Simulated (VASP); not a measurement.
# CaSb with PBEsol + D3: from relaxation to properties, part 2 of 3

What structure does CaSb take at this level, and what are its properties? The cell is invented: it takes the structure of a Materials Project entry for MgSb (space group 166 there), with some of its atoms replaced by other elements, volume scaled by an estimate. It may not be a known or stable phase.

VASP 6.6.1, plane waves and PAW; the level of theory is named at each step.

Still holding for the runs below: This run has no spin polarisation. Its electron count is odd, so without a moment it is a metal by construction.

So far. Step 2 (Relaxing cell and atoms (PBEsol + D3)): It ends with a largest force of 0.007 eV/Å and a pressure of 0.00 GPa. Step 3 (Second relaxation): It ends with forces that vanish by symmetry and a pressure of 0.00 GPa. The volume moved by under 0.01 %: the run met its threshold at the first step. The relaxed cell has a = 3.954, c = 12.889 Å (conventional setting).

### 4. Density, ELF and potential (PBEsol + D3)

Level of this step: PBEsol with D3; plane waves and PAW (Sb, Ca_sv); invented cell (VASP).

A single point on the relaxed cell gives a clean self-consistent state, with density, ELF and potential written out.

INCAR

```
SYSTEM = CaSb
PREC = Accurate
ENCUT = 400
EDIFF = 1E-06
NELM = 100
ISMEAR = -1
SIGMA = 0.05
LREAL = .FALSE.
ALGO = Normal
GGA = PS
IVDW = 11
LORBIT = 11
LWAVE = .FALSE.
LCHARG = .TRUE.
ISIF = 2
LELF = .TRUE.
LVHAR = .TRUE.
```

POSCAR

```
CaSb
1.0
    1.9770779000      1.1414664600      4.2961947500
   -1.9770779000      1.1414664600      4.2961947500
    0.0000000000     -2.2829329200      4.2961947500
Sb Ca
1 1
Direct
    0.0000000000      0.0000000000      0.0000000000
    0.5000000000      0.5000000000      0.5000000000
```

KPOINTS

```
Automatic mesh
0
Gamma
7 7 7
0 0 0
```

PAW data sets: Sb and Ca_sv (PBE family, release 64).

On the command line:

```console
$ mpirun -np 1 vasp_std
```

Output:

```text
[... set-up lines as in an earlier step ...]
 entering main loop
       N       E                     dE             d eps       ncg     rms          rms(c)
[... 11 cycles as in an earlier step ...]
   1 F= -.86237365E+01 E0= -.86185645E+01  d E =-.103440E-01
```

It took 16 s on 1 MPI rank of Intel Xeon Platinum 8375C at 2.90GHz (Ice Lake), shared host; peak memory 0.19 GiB.

From OUTCAR (step 4):

```text
The static configuration has the point symmetry D_3d.

 Found     44 irreducible k-points:

   NELECT =      15.0000    total number of electrons

 E-fermi :   4.8652

 Edisp (eV)   -0.43211

[... 20 parts as in an earlier step ...]
```

Numbers from this step:

```yaml
scf_cycles: 11
```

Valence electrons inside each PAW sphere by angular momentum. Sphere charges, by row:

```tsv
atom	s (e)	p (e)	d (e)	tot (e)
Sb1	1.158	1.317	0.011	2.486
Ca2	2.046	5.849	0.278	8.173
```

Valence density in the ac plane of the conventional cell at fractional y = 0.002, with atoms of Sb and Ca within 0.2 Å of it. It is the smooth field of the valence electrons, not physical close to the nuclei.

Ten steps, logarithmic in the rise over the least value, from '0' (-0.2 e/Å³) to '9' (6.0 e/Å³), each cell a mean:
```
34554443444543
55544433344455
44444333334444
33333444433333
33333444433333
33334444443333
33344444444333
33344444444433
33344444444433
44444444444444
77544333334567
99854333334689
98754333334689
65444444444455
33444444444433
33444444444433
33344444444433
33334444444333
33333444443333
33333444433333
44433344433344
44444333344444
45544433444555
03454443444542
```
Columns run along a (4.0 Å), rows up along c (12.9 Å), edges of the conventional cell, whose origin can differ from the input's. Atoms in or near the plane, at fractional coordinates: Sb at (0.00, 0.00), Ca at (0.00, 0.50).

Electrostatic potential energy in the ac plane of the conventional cell at fractional y = 0.002, with atoms of Sb and Ca within 0.2 Å of it. With pseudopotentials it is smooth inside the atoms' cores, unlike the true potential.

Values in eV, 24 rows by 14 columns, each cell a mean:
```
-59 -58 -48 -18  -3   1   3   3   2   0  -7 -32 -55 -59
-27 -20 -10  -3   0   1   1   2   1   1  -1  -5 -14 -24
  0   1   1   1   0  -1  -1  -2  -1   0   1   1   1   1
  3   2   2   1  -1  -3  -4  -5  -4  -2   0   1   2   3
  3   3   2   1  -1  -2  -3  -4  -3  -2   0   1   2   3
  4   3   3   2   1   0  -1  -1  -1   0   1   2   3   3
  4   4   3   2   1  -1  -2  -2  -1   0   2   3   4   4
  4   4   3   2   0  -3  -4  -5  -4  -2   1   3   3   4
  2   2   2   1   0  -2  -3  -3  -3  -1   1   2   2   2
 -4  -3  -2   0   1   1   1   0   1   1   0  -1  -2  -4
-21 -18 -12  -6  -1   1   2   2   1   0  -3  -8 -14 -19
-37 -31 -22 -12  -4   0   1   2   1  -2  -7 -17 -26 -34
-31 -27 -19 -10  -3   0   2   2   1  -1  -6 -14 -22 -29
-12 -10  -6  -3   0   1   2   2   1   1  -1  -4  -8 -11
  0   0   1   1   1   0  -1  -1  -1   0   1   1   0   0
  3   3   3   2   0  -2  -4  -5  -4  -2   1   2   3   3
  4   4   3   2   0  -2  -4  -4  -3  -1   1   3   4   4
  4   4   3   2   1   0  -1  -1   0   1   2   3   3   4
  3   3   2   2   0  -1  -2  -2  -1   0   1   2   3   3
  3   2   2   1  -1  -3  -4  -5  -4  -2   0   1   2   3
  2   2   2   1  -1  -2  -3  -4  -3  -2   0   1   2   2
 -5  -3  -1   0   1   0   0   0   0   0   0  -1  -2  -4
-49 -42 -26  -7  -1   1   2   2   2   1  -3 -14 -34 -46
-60 -60 -56 -25  -4   1   3   3   2  -1  -9 -41 -59 -60
```
Columns run along a (4.0 Å; values clipped at the 3rd and 97th percentile), rows up along c (12.9 Å), edges of the conventional cell, whose origin can differ from the input's. Atoms in or near the plane, at fractional coordinates: Sb at (0.00, 0.00), Ca at (0.00, 0.50).

ELF in the ac plane of the conventional cell at fractional y = 0.002, with atoms of Sb and Ca within 0.2 Å of it. It is the smooth field of the valence electrons, not physical close to the nuclei.

Ten even steps from '_' (0.04) to '@' (0.87), each cell a mean:
```
##%%@@@@%%**--::==##%%@@%%##
@@@@@@@@##==....::++%%@@@@@@
@@@@%%++::________..--**%%@@
++==::..______________..--++
..________________________..
__....::------------::::..__
....::==**##%%%%%%##++--::..
....--++##%%%%%%%%%%**==::..
__..::++##%%%%%%%%##**==::__
..____::==**%%%%##**--..__..
##**==..__::==++--..__--++##
**##%%++____....____::##%%**
######--____::::..__..++####
====::..::==****++--....--==
____..--**##%%%%%%##++::____
....--++##%%%%%%%%##**==::..
....--++##%%%%%%%%##**==::..
....::--++********++==--....
______..................____
::....__________________..::
####++::____________..--**##
@@@@@@##==..______::**%%@@@@
@@@@@@@@%%++::::--**%%@@@@@@
**##%%@@%%**--::==##%%%%%%**
```
Columns run along a (4.0 Å), rows up along c (12.9 Å), edges of the conventional cell, whose origin can differ from the input's. Atoms in or near the plane, at fractional coordinates: Sb at (0.00, 0.00), Ca at (0.00, 0.50).

In this run the pressure is 0.00 GPa, small enough to go on; single stress components reach 0.01 GPa.

### 5. Bands along the symmetry lines (PBEsol + D3)

Levels along the symmetry lines show where the bands peak and cross; KPOINTS_OPT computes them in the converged potential.

INCAR: that of step 4 with these lines changed.

```diff
@@ -13,5 +13,2 @@
 LWAVE = .FALSE.
-LCHARG = .TRUE.
-ISIF = 2
-LELF = .TRUE.
-LVHAR = .TRUE.
+LCHARG = .FALSE.
```

POSCAR is that of step 4.

KPOINTS is that of step 4.

KPOINTS_OPT

```
Line mode
16
Line-mode
Reciprocal
  0.00000000   0.00000000   0.00000000 GAMMA
  0.50000000   0.00000000   0.00000000 L

  0.50000000   0.00000000   0.00000000 L
  0.50000000   0.21372831  -0.21372831 B1

  0.78627169   0.50000000   0.21372831 B
  0.50000000   0.50000000   0.50000000 Z

  0.50000000   0.50000000   0.50000000 Z
  0.00000000   0.00000000   0.00000000 GAMMA

  0.00000000   0.00000000   0.00000000 GAMMA
  0.35686416   0.00000000  -0.35686416 X

  0.64313584   0.35686416   0.00000000 Q
  0.50000000   0.50000000   0.00000000 F

  0.50000000   0.50000000   0.00000000 F
  0.64313584   0.64313584   0.21372831 P1

  0.64313584   0.64313584   0.21372831 P1
  0.50000000   0.50000000   0.50000000 Z

  0.50000000   0.00000000   0.00000000 L
  0.78627169   0.35686416   0.35686416 P
```

On the command line:

```console
$ mpirun -np 1 vasp_std
```

Output:

```text
[... set-up lines as in an earlier step ...]
 entering main loop
       N       E                     dE             d eps       ncg     rms          rms(c)
[... 11 cycles as in an earlier step ...]
   1 F= -.86237365E+01 E0= -.86185645E+01  d E =-.103440E-01
 Start KPOINTS_OPT (optional k-point list driver)
k-point batch [1-44\144]
       N       E                     dE             ncg
DAV:   1    -0.363014968217E+04   -0.18405E+05      976
DAV:   2    -0.711420707119E+04   -0.34841E+04     1037
DAV:   3    -0.731023613076E+04   -0.19603E+03     1892
DAV:   4    -0.731430473916E+04   -0.40686E+01     1207
DAV:   5    -0.731458379074E+04   -0.27905E+00     1562
DAV:   6    -0.731458627865E+04   -0.24879E-02     1237
DAV:   7    -0.731458641328E+04   -0.13464E-03     1605
DAV:   8    -0.731458641562E+04   -0.23358E-05      923
DAV:   9    -0.731458641581E+04   -0.19299E-06      837
[...]
k-point batch [133-144\144]
       N       E                     dE             ncg
DAV:   1     0.112794757438E+05   -0.59916E+04      264
DAV:   2     0.103828265904E+05   -0.89665E+03      282
DAV:   3     0.103270256451E+05   -0.55801E+02      513
DAV:   4     0.103260123329E+05   -0.10133E+01      327
DAV:   5     0.103259664828E+05   -0.45850E-01      423
DAV:   6     0.103259659008E+05   -0.58195E-03      341
DAV:   7     0.103259658656E+05   -0.35236E-04      461
DAV:   8     0.103259658653E+05   -0.29512E-06      248
```

The job ended after 49 s (1 MPI rank; peak memory 0.2 GiB).

From OUTCAR (step 5):

```text
   NELECT =      15.0000    total number of electrons

 E-fermi :   4.8652

 Edisp (eV)   -0.43211

[... 20 parts as in an earlier step ...]

[... 2 further parts left out ...]
```

Spin-orbit coupling is off here; it can split and shift levels that hold much weight on Sb by tenths of an eV or more.

The electronic bands at the labelled points (eV, zero at the Fermi level; # counts the bands kept in this run):

```tsv
point	#1	#2	#3	#4	#5
Γ	-9.87	-0.74	0.72	1.97	1.97
0.47 of the way	-9.27	-1.36	-1.15	0.57	1.67
L	-8.19	-3.79	-1.72	-0.29	2.67
0.53 of the way	-8.11	-3.27	-1.59	-1.52	2.82
B1	-8.15	-2.50	-2.11	-1.69	2.76
jump to B	-8.15	-2.50	-2.11	-1.69	2.76
0.47 of the way	-8.72	-3.16	-1.48	-0.14	3.20
Z	-9.14	-4.08	0.53	0.53	3.30
0.53 of the way	-9.58	-2.71	1.07	1.07	2.44
Γ	-9.87	-0.74	0.72	1.97	1.97
0.47 of the way	-9.05	-1.71	-1.19	-0.11	1.76
X	-8.11	-2.48	-2.38	-1.43	2.06
jump to Q	-8.11	-2.48	-2.38	-1.43	2.06
0.47 of the way	-8.27	-2.90	-1.34	-1.06	1.31
F	-8.37	-3.06	-1.28	0.37	0.64
0.53 of the way	-8.35	-3.05	-1.60	0.29	1.00
P1	-8.34	-3.02	-2.04	0.14	1.57
0.53 of the way	-8.89	-3.53	-0.95	0.38	2.89
Z	-9.14	-4.08	0.53	0.53	3.30
jump to L	-8.19	-3.79	-1.72	-0.29	2.67
0.53 of the way	-8.24	-3.52	-1.89	-0.15	2.21
P	-8.34	-3.02	-2.04	0.14	1.57
```

Of the projections kept (Sb, Ca), the largest for each band there, as a share of the weight inside these atoms' spheres; weight between the spheres isn't counted:

```tsv
point	#1	#2	#3	#4	#5
Γ	Sb 0.96	Sb 0.90	Ca 0.82	Sb 0.98	Sb 0.98
L	Sb 0.97	Sb 0.78	Sb 0.66	Sb 0.69	Ca 0.95
B1	Sb 0.97	Sb 0.84	Sb 0.79	Sb 0.73	Ca 0.85
B	Sb 0.97	Sb 0.84	Sb 0.79	Sb 0.73	Ca 0.85
Z	Sb 0.95	Sb 0.69	Sb 0.62	Sb 0.62	Ca 0.94
Γ	Sb 0.96	Sb 0.90	Ca 0.82	Sb 0.98	Sb 0.98
```

The electronic bands as a text plot (rows in eV, shown from -8.0 to 3.3 only; labels by their first letter):

```
    3.1 |               *********                        ****
    2.6 |      *********         **         **          *    **
    2.1 |*    *                    * *    **  **       *       *
    1.6 |** **                      * *  *      *    **         *
    1.2 | **                      *** ***        *
    0.7 |** *                *****   ****         ***      **
    0.2 |    **            ****          *         *********    *
   -0.2 |  *   ***        *                       *       *  ***
   -0.7 |** *     *      *  *        **** **     *
   -1.2 |  ***     *       *        *   ****    ****     *
   -1.6 |    ************ *                 *****   *   *    **
   -2.1 |            * ***         *      *   *      * *       **
   -2.6 |     *       ****        *        *  ***     *
   -3.1 |           **    *      *          **   ***** **       *
   -3.5 |      ** **       **                            *   ***
   -4.0 |        *           ****                         ***
   -4.5 |
   -4.9 |
   -5.4 |
   -5.9 |
   -6.4 |
   -6.8 |
   -7.3 |
   -7.8 |
         Γ       L    B|B      Z     Γ        X|Q  F P     Z|L  P
```

There is no gap at this level.

### 6. Total and projected DOS (PBEsol + D3)

A density of states needs more k-points than a total energy, and tetrahedra (ISMEAR = -5) or a smearing that fits the mesh; LORBIT projects the states on the PAW spheres. The mesh is finer than in the run before.

INCAR: that of step 5 with these lines changed.

```diff
@@ -5,3 +5,3 @@
 NELM = 100
-ISMEAR = -1
+ISMEAR = -5
 SIGMA = 0.05
@@ -14 +14,2 @@
 LCHARG = .FALSE.
+NEDOS = 2001
```

POSCAR is that of step 5.

KPOINTS

```
Automatic mesh
0
Gamma
10 10 10
0 0 0
```

On the command line:

```console
$ mpirun -np 1 vasp_std
```

Output:

```text
[... set-up lines as in an earlier step ...]
 entering main loop
       N       E                     dE             d eps       ncg     rms          rms(c)
DAV:   1     0.770476754068E+02    0.77048E+02   -0.59889E+03  2576   0.916E+02
DAV:   2    -0.370960680372E+01   -0.80757E+02   -0.79083E+02  2747   0.259E+02
DAV:   3    -0.814130595506E+01   -0.44317E+01   -0.43868E+01  4931   0.492E+01
DAV:   4    -0.822685522818E+01   -0.85549E-01   -0.85537E-01  3214   0.674E+00
DAV:   5    -0.823085247544E+01   -0.39972E-02   -0.39929E-02  4000   0.118E+00    0.382E+00
DAV:   6    -0.819456743428E+01    0.36285E-01   -0.25029E-02  3571   0.187E+00    0.233E+00
DAV:   7    -0.817948779671E+01    0.15080E-01   -0.41788E-02  3041   0.245E+00    0.129E-01
DAV:   8    -0.817914912365E+01    0.33867E-03   -0.37409E-03  3805   0.585E-01    0.571E-02
DAV:   9    -0.817921091663E+01   -0.61793E-04   -0.27986E-04  3562   0.160E-01    0.217E-02
DAV:  10    -0.817921869376E+01   -0.77771E-05   -0.21175E-05  3523   0.435E-02    0.503E-03
DAV:  11    -0.817921790127E+01    0.79249E-06   -0.27157E-06  3098   0.150E-02
   1 F= -.86113234E+01 E0= -.86113234E+01  d E =0.000000E+00
 -----------------------------------------------------------------------------
|                                                                             |
|           W    W    AA    RRRRR   N    N  II  N    N   GGGG   !!!           |
|           W    W   A  A   R    R  NN   N  II  NN   N  G    G  !!!           |
|           W    W  A    A  R    R  N N  N  II  N N  N  G       !!!           |
|           W WW W  AAAAAA  RRRRR   N  N N  II  N  N N  G  GGG   !            |
|           WW  WW  A    A  R   R   N   NN  II  N   NN  G    G                |
|           W    W  A    A  R    R  N    N  II  N    N   GGGG   !!!           |
|                                                                             |
|     Tetrahedron method does not include variations of the Fermi             |
|     occupations, so forces and stress will be inaccurate. We suggest        |
|     using a different smearing scheme ISMEAR = 1 or 2 for metals in         |
|     relaxations.                                                            |
|                                                                             |
 -----------------------------------------------------------------------------
```

Elapsed: 35 s, on 1 MPI rank; peak memory 0.22 GiB.

From OUTCAR (step 6):

```text
   k-points           NKPTS =    116   k-points in BZ     NKDIM =    116   number of bands    NBANDS=     11

   NELECT =      15.0000    total number of electrons

 E-fermi :   4.7613

 k-point     1 :       0.0000    0.0000    0.0000
  band No.  band energies     occupation
    ...
      2     -16.8211      2.00000
      3     -16.7942      2.00000
      4     -16.7942      2.00000
      5      -4.9963      2.00000
      6       4.1243      2.00000
      7       5.5812      0.00000
      8       6.8393      0.00000
      9       6.8393      0.00000
     10       7.7882      0.00000
     11       7.7882      0.00000

 Edisp (eV)   -0.43211

  Total      -0.00854    -0.00854     0.08175     0.00000     0.00000     0.00000
  in kB      -0.23534    -0.23534     2.25152     0.00000     0.00000     0.00000
  external pressure =        0.59 kB  Pullay stress =        0.00 kB

 POSITION                                       TOTAL-FORCE (eV/Angst)
 -----------------------------------------------------------------------------------
      0.00000      0.00000      0.00000         0.000000     -0.000000      0.000000
      0.00000      0.00000      6.44429        -0.000000      0.000000     -0.000000
 -----------------------------------------------------------------------------------
    total drift:                               -0.000000      0.000000      0.000000

  FREE ENERGIE OF THE ION-ELECTRON SYSTEM (eV)
  ---------------------------------------------------
  free  energy   TOTEN  =        -8.6113234100 eV

  energy  without entropy=       -8.6113234100  energy(sigma->0) =       -8.61132341

[... 6 parts as in an earlier step ...]

[... 10 further parts left out ...]
```

With tetrahedra the forces and stress of a metal are not exact derivatives of the energy.

Numbers from this step:

| Item | Value |
| --- | --- |
| irreducible k-points | 116 |
| free energy (TOTEN) | -8.611 eV |
| Fermi energy | 4.761 eV |
| pressure | 0.05936 GPa |
| DOS at the Fermi level, one point of the energy grid | 1.238 states/eV/cell |

The density of states has structure finer than the step of the table below, so its rows give means over 1 eV, whole bins alone (the curve runs from -12.0 to 3.02 eV). Peaks (eV: height): total -8.1: 3.23, -2.7: 2.38, -1.4: 3.09, 2.7: 2.61; Sb p -2.7: 0.556, -1.4: 0.873, -0.2: 0.420; Ca d -1.4: 0.223, 2.8: 0.965; Sb s -8.1: 1.90.

States under -12.0 eV and over 3.0 eV are left out. Density of states against energy, zero at the Fermi level; means over each step; values in states/eV/cell:

```tsv
energy (eV)	total	Sb p	Ca d	Sb s
-11	0	0	0	0
-10	0.0427	4.8e-5	2.8e-5	0.0203
-9	0.837	0.00258	0.00295	0.437
-8	1.12	0.00170	0.0103	0.645
-7	0	0	0	0
-6	0	0	0	0
-5	0	0	0	0
-4	0.0568	0.0111	7.6e-4	2.6e-4
-3	1.43	0.329	0.0334	0.0192
-2	1.25	0.318	0.0632	0.0178
-1	1.65	0.472	0.113	0.0112
0	1.18	0.369	0.111	0.00562
1	0.583	0.145	0.0924	0.00350
2	0.998	0.0552	0.291	0.0117
```

The finer mesh and the other smearing move the Fermi level by -0.10 eV from the 7×7×7 run, one measure of the sampling error in the zero of the bands above. Of the states within 0.3 eV of the Fermi level, the largest shares in the PAW spheres are Sb p 31 % and Ca d 9 %. The rest lies in smaller channels or between the spheres.

### 7. A semilocal run for the hybrid's start

This step: PBE; plane waves and PAW (Sb, Ca_sv); invented cell (VASP 6.6.1).

A hybrid converges badly from random orbitals, so a cheap semilocal run writes a WAVECAR on the same mesh first.

INCAR

```
SYSTEM = CaSb
PREC = Accurate
ENCUT = 400
EDIFF = 1E-05
NELM = 100
ISMEAR = -1
SIGMA = 0.05
LREAL = .FALSE.
ALGO = Normal
GGA = PE
LORBIT = 11
LWAVE = .TRUE.
LCHARG = .FALSE.
```

POSCAR is that of step 6.

KPOINTS

```
Automatic mesh
0
Gamma
4 4 4
0 0 0
```

On the command line:

```console
$ mpirun -np 1 vasp_std
```

Output:

```text
[banner, memory and clock lines left out]
running    1 mpi-ranks, on    1 nodes
 distrk:  each k-point on    1 cores,    1 groups
 distr:  one band on    1 cores,    1 groups

 POSCAR found type information on POSCAR SbCa
 POSCAR found :  2 types and       2 ions
 LDA part: xc-table for (Slater+PW92), standard interpolation
 POSCAR, INCAR and KPOINTS ok, starting setup
 FFT: planning ... GRIDC
 FFT: planning ... GRID_SOFT
 FFT: planning ... GRID
 WAVECAR not read
 entering main loop
       N       E                     dE             d eps       ncg     rms          rms(c)
DAV:   1     0.779441103153E+02    0.77944E+02   -0.61714E+03   286   0.930E+02
DAV:   2    -0.313573418424E+01   -0.81080E+02   -0.79383E+02   310   0.258E+02
DAV:   3    -0.755112906667E+01   -0.44154E+01   -0.43331E+01   558   0.492E+01
DAV:   4    -0.762604988409E+01   -0.74921E-01   -0.74830E-01   369   0.662E+00
DAV:   5    -0.762943961317E+01   -0.33897E-02   -0.33892E-02   456   0.114E+00    0.382E+00
DAV:   6    -0.759489907832E+01    0.34541E-01   -0.31749E-02   422   0.211E+00    0.236E+00
DAV:   7    -0.758642525306E+01    0.84738E-02   -0.49093E-02   342   0.265E+00    0.154E-01
DAV:   8    -0.758588261855E+01    0.54263E-03   -0.45306E-03   376   0.743E-01    0.582E-02
DAV:   9    -0.758602838483E+01   -0.14577E-03   -0.47207E-04   436   0.150E-01    0.223E-02
DAV:  10    -0.758604963406E+01   -0.21249E-04   -0.46124E-05   350   0.691E-02    0.617E-03
DAV:  11    -0.758604948278E+01    0.15128E-06   -0.22558E-06   206   0.153E-02
   1 F= -.75860495E+01 E0= -.75817278E+01  d E =-.864342E-02
 writing wavefunctions
```

It took 6.2 s on 1 MPI rank; peak memory 0.17 GiB.

OUTCAR, selected parts (step 7):

```text
   k-points           NKPTS =     13   k-points in BZ     NKDIM =     13   number of bands    NBANDS=     11

   NELECT =      15.0000    total number of electrons

 E-fermi :   5.2072

 k-point     1 :       0.0000    0.0000    0.0000
  band No.  band energies     occupation
    ...
      2     -16.8303      2.00000
      3     -16.8185      2.00000
      4     -16.8185      2.00000
      5      -4.8407      2.00000
      6       4.2436      2.00000
      7       5.7450      0.00004
      8       6.9794      0.00000
      9       6.9794      0.00000
     10       7.9105      0.00000
     11       7.9105      0.00000

  Total        1.0430849      1.0430849      1.5056807      0.0000000     -0.0000000      0.0000000
  in kB       28.7281788     28.7281789     41.4687858      0.0000000     -0.0000000      0.0000000
  external PRESSURE =      32.9750479 kB  Pullay stress =       0.0000000 kB

  FREE ENERGIE OF THE ION-ELECTRON SYSTEM (eV)
  ---------------------------------------------------
  free  energy   TOTEN  =        -7.5860494828 eV

  energy  without entropy=       -7.5774060579  energy(sigma->0) =       -7.58172777

[... 7 parts as in an earlier step ...]

[... 10 further parts left out ...]
```

At this level the cell is under a pressure of 3.3 GPa, so at these settings it is away from equilibrium.

Numbers from this step:

```yaml
irreducible_k_points: 13
free_energy_toten: -7.586 eV
energy_at_zero_smearing: -7.582 eV
fermi_energy: 5.207 eV
pressure: 3.298 GPa
```

(Part 2 of 3 ends here.)

[Lines on the potential files, build, host, timing and source positions are cut from VASP's logs without a mark.]

[Logs are printed without paths, hosts, clocks, repeated set-up lines and the standing remarks that a program may print on its own settings, such as how far it seeks lower states.]

[Hosts, paths, dates, database ids (printed as entryN), source tags and the programs' standing remarks are cut or masked in the printed files.]

[A measured line is paired with the nearest computed mode of its activity, which favours agreement.]

[In band tables of VASP the shares of atoms and orbitals are scaled to a sum of 1 inside the atoms' spheres.]
